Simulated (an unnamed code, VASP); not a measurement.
# HC2F (H-CC-H chair under F-CC-F chair, AC) in two plane-wave programs, part 2 of 2

Aim: how closely do two programs agree when they are given the same cell, functional and k mesh? Of the first pair: The structure shown is the start of the unnamed-code relaxation below; VASP solves that cell, so the two are compared at the walk's first step.

VASP 6.6.1 and the unnamed code.

So far: The structure; the unnamed code: relaxation, PBE with D3(BJ); VASP: single point, PBE with D3(BJ), start cell, pair 1.

## 4. Side by side

Known differences besides the potentials themselves: the unnamed code cuts the interaction across the vacuum, VASP repeats the sheet with a dipole correction (LDIPOL); the cutoff is 420 eV in the unnamed code and 520 eV in VASP. Total energies have different zeros and are not compared.

Forces (eV/Å; atoms numbered as in POSCAR):

```tsv
atom	unnamed code x, y, z	VASP x, y, z
H1	0.000, 0.000, -1.130	0.000, 0.000, -1.156
H2	0.000, 0.000, 1.065	0.000, 0.000, 1.090
C3	0.000, 0.000, 2.379	0.000, 0.000, 2.359
C4	0.000, 0.000, -2.336	0.000, 0.000, -2.313
C5	0.000, 0.000, 1.220	0.000, 0.000, 1.632
C6	0.000, 0.000, -1.201	0.000, 0.000, -1.600
F7	0.000, 0.000, -1.756	0.000, 0.000, -2.231
F8	0.000, 0.000, 1.757	0.000, 0.000, 2.219
```

The forces differ by 179 meV/Å r.m.s., which is 16.4 % of the r.m.s. force of 1.091 eV/Å (both taken over all components). Where the cell holds vacuum, a pressure given here is an average over it and none of the material.

## 5. The unnamed code: relaxation, PBE with D3(BJ)

This run makes the geometry at which the two programs are then compared.

The structure compared here is the end of the unnamed-code relaxation.

This is the run of step 2 again, met here at its other cell.

## 6. VASP: single point, PBE with D3(BJ), relaxed cell, pair 2

The same cell, functional, mesh and smearing now go to VASP, with its own data sets.

INCAR

```
SYSTEM = HC2F
PREC = Accurate
ENCUT = 520
EDIFF = 1E-06
NELM = 120
ISMEAR = -1
SIGMA = 0.05
LREAL = .FALSE.
ALGO = Normal
GGA = PE
IVDW = 12
NBANDS = 24
LORBIT = 11
LWAVE = .FALSE.
LCHARG = .FALSE.
ISIF = 2
LDIPOL = .TRUE.
IDIPOL = 3
DIPOL = 0.5 0.5 0.322
LVHAR = .TRUE.
LASPH = .TRUE.
GGA_COMPAT = .FALSE.
EFERMI = MIDGAP
NELMDL = -8
KPAR = 2
```

POSCAR

```
HC2F
1.0
    2.5661640922      0.0000000000      0.0000000000
   -1.2830820461      2.2223632941      0.0000000000
    0.0000000000      0.0000000000     40.4266666645
H C F
2 4 2
Direct
    0.6666666667      0.3333333333      0.2202717692
    0.3333333333      0.6666666667      0.2863521288
    0.6666666667      0.3333333333      0.2476955195
    0.3333333333      0.6666666667      0.2589566263
    0.3333333333      0.6666666667      0.3850416755
    0.0000000000      0.0000000000      0.3972433007
    0.3333333333      0.6666666667      0.3510958312
    0.0000000000      0.0000000000      0.4311795605
```

KPOINTS

```
Automatic mesh
0
Gamma
18 18 1
0 0 0
```

PAW data sets: H, C and F (PBE family, release 64).

Started as:

```console
mpirun -np 2 vasp_std
```

Numbers of over 12 decimals in the logs are rounded to 6 here.

The log of the run:

```text
[... set-up lines as in an earlier step ...]
 entering main loop
       N       E                     dE             d eps       ncg     rms          rms(c)
DAV:   1     0.280226018833E+03    0.28023E+03   -0.13487E+04  1920   0.105E+03
DAV:   2    -0.215056175323E+02   -0.30173E+03   -0.27843E+03  2752   0.259E+02
DAV:   3    -0.529862956955E+02   -0.31481E+02   -0.31244E+02  2320   0.976E+01
DAV:   4    -0.535924687409E+02   -0.60617E+00   -0.60452E+00  2432   0.155E+01
[...]
DAV:  25    -0.508124975902E+02   -0.51471E-05   -0.20954E-07  1680   0.159E-03    0.200E-04
DAV:  26    -0.508124999398E+02   -0.23496E-05   -0.70738E-08  1568   0.935E-04    0.116E-04
DAV:  27    -0.508125006989E+02   -0.75906E-06   -0.11566E-08  1640   0.737E-04
   1 F= -.51423724E+02 E0= -.51423551E+02  d E =-.346529E-03
```

OUTCAR, selected parts (step 6):

```text
 Edisp (eV)   -0.61122

  Total      -0.02419    -0.02419     1.02093     0.00000     0.00000     0.00000
  in kB      -0.16812    -0.16812     7.09477     0.00000     0.00000     0.00000
  external pressure =        2.25 kB  Pullay stress =        0.00 kB

 POSITION                                       TOTAL-FORCE (eV/Angst)
 -----------------------------------------------------------------------------------
      1.28308      0.74079      8.90485         0.000000      0.000000     -0.028824
     -0.00000      1.48158     11.57626         0.000000      0.000000      0.027580
      1.28308      0.74079     10.01350         0.000000     -0.000000     -0.002216
     -0.00000      1.48158     10.46875         0.000000      0.000000      0.003562
     -0.00000      1.48158     15.56595         0.000000      0.000000      0.342920
      0.00000      0.00000     16.05922         0.000000      0.000000     -0.338320
     -0.00000      1.48158     14.19363        -0.000000      0.000000     -0.395705
      0.00000      0.00000     17.43115         0.000000      0.000000      0.391004
 -----------------------------------------------------------------------------------
    total drift:                                0.000002     -0.000000      0.001585

  FREE ENERGIE OF THE ION-ELECTRON SYSTEM (eV)
  ---------------------------------------------------
  free  energy   TOTEN  =       -51.4237243500 eV

  energy  without entropy=      -51.4233778208  energy(sigma->0) =      -51.42355109

[... 1 part as in an earlier step ...]

[... 2 further parts left out ...]
[key lines of the parts left out:]
E-fermi :  -2.5140
```

## 7. Comparison

Both answers:

```tsv
quantity	unnamed code	VASP	difference
gap on the k mesh (eV)	0.343	0.237	+0.105
```

Forces (eV/Å; atoms numbered as in POSCAR):

```tsv
atom	unnamed code x, y, z	VASP x, y, z
H1	0.000, 0.000, 0.000	0.000, 0.000, -0.029
H2	0.000, 0.000, 0.000	0.000, 0.000, 0.028
C3	0.000, 0.000, 0.000	0.000, 0.000, -0.002
C4	0.000, 0.000, 0.000	0.000, 0.000, 0.004
C5	0.000, 0.000, 0.000	0.000, 0.000, 0.343
C6	0.000, 0.000, 0.000	0.000, 0.000, -0.338
F7	0.000, 0.000, 0.000	0.000, 0.000, -0.396
F8	0.000, 0.000, 0.000	0.000, 0.000, 0.391
```

The forces differ by 150 meV/Å r.m.s., where the r.m.s. force is 0.000 eV/Å in the unnamed code and 0.150 eV/Å in VASP: the atoms lie near their places of rest in the unnamed code, so a percentage would say little (all taken over all components). A gap on the mesh is an upper bound, since the band edges may lie between its points. Where the cell holds vacuum, a pressure given here is an average over it and none of the material.

## 8. What came out

| Quantity | Value |
| --- | --- |
| r.m.s. force difference (single point, PBE with D3(BJ), start cell, pair 1) | 16 % of the r.m.s. force |
| r.m.s. force difference (single point, PBE with D3(BJ), relaxed cell, pair 2) | 150 meV/Å |
| difference in gap on the k mesh (single point, PBE with D3(BJ), relaxed cell, pair 2) | 0.11 eV |

**Reading.** The r.m.s. force difference is 150 meV/Å (single point, PBE with D3(BJ), relaxed cell, pair 2), beyond the 12 meV/Å picked in this series as the mark of a large difference. What causes the difference of the single point, PBE with D3(BJ), start cell, pair 1 pair stays open here. By the marks of this series, far apart in the single point, PBE with D3(BJ), relaxed cell, pair 2 pair: the r.m.s. force difference, 150 meV/Å and the difference in gap on the k mesh, 0.11 eV. What causes the difference of the single point, PBE with D3(BJ), relaxed cell, pair 2 pair stays open here. How closely two codes agree says nothing of how well the functional describes the real material.

[Lines on the potential files, build, host, timing and source positions are cut from VASP's logs without a mark.]

[Logs are printed without paths, hosts, clocks, repeated set-up lines and the standing remarks that a program may print on its own settings, such as how far it seeks lower states.]

[Hosts, paths, dates, database ids (printed as entryN), source tags and the programs' standing remarks are cut or masked in the printed files.]

[VASP runs that did not converge can be left out without a line of their own.]
